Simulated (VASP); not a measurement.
Consider the following.

```
CELL_PARAMETERS angstrom
      1.49891    -2.59619     0.00000
      1.49891     2.59619     0.00000
      0.00000     0.00000     3.27111
ATOMIC_POSITIONS crystal
  Al 0.00000 0.00000 0.00000
  B  0.33333 0.66667 0.50000
  B  0.66667 0.33333 0.50000
```

Calculation: PBEsol GGA, VASP's PBE PAW potentials (set 64) (plane waves; VASP). Settings: 600 eV cut-off, 18×18×14 Γ-centred mesh, first-order Methfessel-Paxton smearing of 0.10 eV, potentials Al B.

Each row applies one change to this cell, which was relaxed at other settings and keeps the small stress of the first row; at a fixed cut-off the stress holds a Pulay part, so it need not integrate to ΔE exactly. Stress is in GPa, positive when the cell is compressed.

| change | ΔE (meV/atom) | σxx | σyy | σzz | largest shear component, with its sign (GPa) | largest force (eV/Å) |
|---|---|---|---|---|---|---|
| none | 0.0 | 0.12 | 0.12 | -0.68 | 0.00 | 0.000 |
| uniaxial strain of +0.5 % along z | 0.4 | 0.02 | 0.02 | -2.41 | 0.00 | 0.000 |
| uniaxial strain of -0.5 % along z | 0.1 | 0.26 | 0.26 | 1.07 | 0.00 | 0.000 |
| uniaxial strain of +1.0 % along z | 1.2 | 0.09 | 0.09 | -4.48 | 0.00 | 0.000 |
| uniaxial strain of -1.0 % along z | 0.6 | 0.42 | 0.42 | 2.90 | 0.00 | 0.000 |
| uniaxial strain of +1.5 % along z | 2.7 | 0.13 | 0.13 | -6.41 | 0.00 | 0.000 |
| uniaxial strain of -1.5 % along z | 1.7 | 0.36 | 0.36 | 5.23 | 0.00 | 0.000 |
| uniaxial strain of +2.0 % along z | 4.6 | 0.08 | 0.08 | -8.05 | 0.00 | 0.000 |
| uniaxial strain of -2.0 % along z | 3.5 | 0.19 | 0.19 | 7.87 | 0.00 | 0.000 |
| uniaxial strain of +2.5 % along z | 6.9 | 0.03 | 0.03 | -9.68 | 0.00 | 0.000 |
| uniaxial strain of -2.5 % along z | 5.9 | 0.23 | 0.23 | 10.13 | 0.00 | 0.000 |
| uniaxial strain of +3.0 % along z | 9.6 | -0.01 | -0.01 | -11.20 | 0.00 | 0.000 |
| uniaxial strain of -3.0 % along z | 8.9 | 0.24 | 0.24 | 12.56 | 0.00 | 0.000 |

Failed runs are left out, and for metals the shear rows, which the mesh's noise covers. The small in-plane stresses σxx and σyy rise and fall irregularly with strain, most likely from the same k-mesh noise, so unlike σzz they give no reliable slope.

The compound is AlB2 in the AlB2 type structure. The electron count is odd and the run is not spin-polarised, which forces a metal.
